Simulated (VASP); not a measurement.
These are LDA (Ceperley-Alder, Perdew-Zunger), VASP's LDA PAW potentials (set 64) (plane waves; VASP) values and carry that method's errors.

Gaps are without spin-orbit coupling.

Order these relaxed crystals by band gap, smallest first: HfO2, Fm-3m (225); Rb2O2, Immm (71); C, C2/m (12), stacked graphite layers; ZnH2O2, P-3m1 (164).

C, C2/m (12) (0.20 eV on the sampled k-points, which miss where the bands touch: graphite is a semimetal, with no true gap), Rb2O2, Immm (71) (1.77 eV), ZnH2O2, P-3m1 (164) (2.53 eV), HfO2, Fm-3m (225) (3.73 eV)
